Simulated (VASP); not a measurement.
An input for Quantum ESPRESSO's pw.x (written as the equivalent of a VASP run, and not itself run):

```
&CONTROL
  calculation = 'scf'
  pseudo_dir = './pseudo'
  outdir = './out'
  tprnfor = .true.
  tstress = .true.
/
&SYSTEM
  ibrav = 0
  nat = 8
  ntyp = 2
  ecutwfc = 84
  occupations = 'smearing'
  smearing = 'gaussian'
  degauss = 0.000735
  input_dft = 'pbesol'
/
&ELECTRONS
  conv_thr = 7.3e-08
  electron_maxstep = 100
/
ATOMIC_SPECIES
  Hg 200.592 Hg.upf
  O 15.999 O.upf
CELL_PARAMETERS angstrom
     6.8447130    0.0000000    0.0000000
     0.0000000    5.6877350    0.0000000
     0.0000000    0.0000000    3.6646790
ATOMIC_POSITIONS crystal
  Hg   0.6150200  0.7500000  0.7461600
  Hg   0.3849800  0.2500000  0.2538400
  Hg   0.8849800  0.2500000  0.2461600
  Hg   0.1150200  0.7500000  0.7538400
  O    0.8631500  0.7500000  0.0824600
  O    0.1368500  0.2500000  0.9175400
  O    0.6368500  0.2500000  0.5824600
  O    0.3631500  0.7500000  0.4175400
K_POINTS automatic
  3 3 5 0 0 0
```

Translate this input to VASP (INCAR, KPOINTS, POSCAR, choice of POTCAR).

One answer among several that fit: 
File KPOINTS:
```
kpoints
0
G
  3 3 5
0 0 0
```

File POSCAR:
```
HgO
6.8447130
  1.0000000000   0.0000000000   0.0000000000
  0.0000000000   0.8309676388   0.0000000000
  0.0000000000   0.0000000000   0.5354028723
Hg O
4 4
Cart
  0.6150200000   0.6232257291   0.3994962072
  0.3849800000   0.2077419097   0.1359066651
  0.8849800000   0.2077419097   0.1317947710
  0.1150200000   0.6232257291   0.4036081012
  0.8631500000   0.6232257291   0.0441493208
  0.1368500000   0.2077419097   0.4912535514
  0.6368500000   0.2077419097   0.3118507570
  0.3631500000   0.6232257291   0.2235521153
```

### INCAR
```
SYSTEM = HgO
PREC = Accurate
ENCUT = 400
EDIFF = 1E-6
NELM = 100
ALGO = Normal
LREAL = .FALSE.
LASPH = .TRUE.
ISMEAR = 0
SIGMA = 0.01
GGA = PS
LMAXMIX = 6
LWAVE = .FALSE.
LCHARG = .FALSE.
ISIF = 2
```

POTCAR, in this order: Hg O (PBE.64 set). Program: vasp_std.

What does not carry over: the potentials are each code's own (VASP's PAW set, PseudoDojo norm-conserving files in pw.x), so ENCUT and ecutwfc are chosen apart and not converted; conv_thr bounds pw.x's estimated SCF error, while EDIFF bounds the energy change between steps.

The structure comes from a computed database's HgO entry (Pnma); how it stands against other phases isn't given here. The cell was not relaxed at this level.
